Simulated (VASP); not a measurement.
```yaml
crystal:
  lattice:
    - [0.00000, 2.68523, 2.67781]
    - [2.73875, 0.00000, 2.67781]
    - [2.73875, 2.68523, 0.00000]
  atoms:
    - { symbol: Ga, position: [0.00000, 0.00000, 0.00000] }
    - { symbol: P, position: [0.23640, 0.26360, 0.26360] }
```

Calculation: PBE GGA, VASP's PBE PAW potentials (set 64) (plane waves; VASP). Settings: 400 eV cut-off, 8×8×8 Γ-centred mesh, Gaussian smearing of 0.050 eV, potentials Ga_d P.

Estimate the energy per atom (σ→0), pressure.

```yaml
energy per atom (σ→0): -4.528 eV/atom
pressure: 4.99 GPa
```

The compound is GaP in the zinc blende structure. The cell was not relaxed at this level, atoms are displaced from their ideal sites.
